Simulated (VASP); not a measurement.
Computed with PBEsol GGA, VASP's PBE PAW potentials (set 64) (plane waves; VASP 6.6.1).

VASP input:

KPOINTS:
```
Automatic mesh
0
Gamma
5 5 4
0 0 0
```

### POSCAR
```
NdPt
1.0
  1.9230000000  -5.3845000000   0.0000000000
  1.9230000000   5.3845000000   0.0000000000
  0.0000000000   0.0000000000   4.5420000000
Nd Pt
2 2
Direct
  0.8817560000   0.1487830000   0.2588540000
  0.1368620000   0.8705260000   0.7478790000
  0.5671590000   0.3998400000   0.2384630000
  0.4142220000   0.5808510000   0.7548050000
```

INCAR:
```
SYSTEM = NdPt
PREC = Accurate
ENCUT = 300
EDIFF = 1E-6
NELM = 100
ALGO = Normal
LREAL = .FALSE.
LASPH = .TRUE.
ISMEAR = 0
SIGMA = 0.136
GGA = PS
LMAXMIX = 6
LWAVE = .FALSE.
LCHARG = .FALSE.
ISIF = 2
ISPIN = 2
MAGMOM = 3.0 3.0 0.0 0.0
LORBIT = 11
```

POTCAR, in this order: Nd Pt (PBE.64 set). Program: vasp_std.

At this cut-off the stress carries a Pulay error, which pulls relaxed volumes low. Unless said otherwise, spin-orbit coupling is left out, though it shifts the bands of the heavy elements here.

Question: Predict the energy per atom (σ→0), cell moment, pressure, largest force, band gap (on the k-mesh).

Answer: 
```
Quantity                                                    Result
------------------------  ----------------------------------------
energy per atom (σ→0)                               -7.890 eV/atom
cell moment                                                6.90 μB
band gap (on the k-mesh)  none (metal, semimetal or under 0.01 eV)
pressure                                                 -3.33 GPa
largest force                                           0.510 eV/Å
```

OSZICAR:
```
...
DAV:  77    -0.316001614033E+02    0.14149E-04   -0.12703E-06  5297   0.125E-02    0.132E-01
DAV:  78    -0.316001794842E+02   -0.18081E-04   -0.15839E-06  5275   0.114E-02    0.131E-01
DAV:  79    -0.316002383853E+02   -0.58901E-04   -0.13681E-05  7080   0.207E-02    0.129E-01
DAV:  80    -0.316002341614E+02    0.42239E-05   -0.27174E-06  5833   0.129E-02    0.130E-01
DAV:  81    -0.316002966937E+02   -0.62532E-04   -0.18684E-05  7176   0.240E-02    0.129E-01
DAV:  82    -0.316002846222E+02    0.12071E-04   -0.24346E-06  5644   0.142E-02    0.130E-01
DAV:  83    -0.316002837760E+02    0.84616E-06   -0.15404E-06  5223   0.110E-02
   1 F= -.31600284E+02 E0= -.31560602E+02  d E =-.793639E-01  mag=     6.9047
```

The structure comes from a measured NdPt entry of the Crystallography Open Database, whose conditions weren't checked. The cell was not relaxed at this level, atoms are displaced from their ideal sites. The k-mesh is coarse (spacing up to 0.35 per Å, 2π included), so the numbers may not be converged in it. VASP warned that the highest band is occupied, so more bands are needed.
